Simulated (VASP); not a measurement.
```xyz
2
Lattice="1.7300 -2.9964 0.0000 1.7300 2.9964 0.0000 0.0000 0.0000 5.5200" Properties=species:S:1:pos:R:3 pbc="T T T"
Tl     1.7300     0.9988     1.3800
Tl     1.7300    -0.9988     4.1400
```

The base run (VASP): PBE GGA, plane waves, VASP's PBE PAW potentials (set 64). Run with 400 eV cut-off, 11×11×6 Γ-centred mesh, first-order Methfessel-Paxton smearing of 0.10 eV, potentials Tl_d.

One setting is varied; ΔE counts from the most expensive setting. The base run took about 40 core-seconds. Costs are core time on shared hosts, one run each; read them as rough ratios.

Pressures at a finite cut-off, here 400 eV, hold a Pulay part, which wasn't tested here.

| setting | cost over the base run | electronic steps | ΔE (meV/atom) | pressure (GPa) |
|---|---|---|---|---|
| KPOINTS 3×3×2 Γ-centred mesh | about 1/2 | 11 | 355.3 | 2.94 |
| KPOINTS 6×6×3 Γ-centred mesh | about 1/2 | 11 | 22.5 | 2.93 |
| KPOINTS 5×5×3 Γ-centred mesh | about 1/2 | 11 | 10.9 | 3.11 |
| KPOINTS 9×9×5 Γ-centred mesh | within a factor of 2 | 11 | 12.6 | 3.28 |
| base run | reference | 11 | -2.7 | 3.05 |
| KPOINTS 14×14×8 Γ-centred mesh | about 2 times | 11 | 3.1 | 3.03 |
| KPOINTS 16×16×9 Γ-centred mesh | about 2 times | 11 | 1.1 | 3.07 |
| KPOINTS 17×17×9 Γ-centred mesh | about 3 times | 11 | 0.0 | 3.09 |

Left out are runs that failed, have no time on record or changed the cell.

The compound is Tl in the hcp structure. The cell was not relaxed at this level.
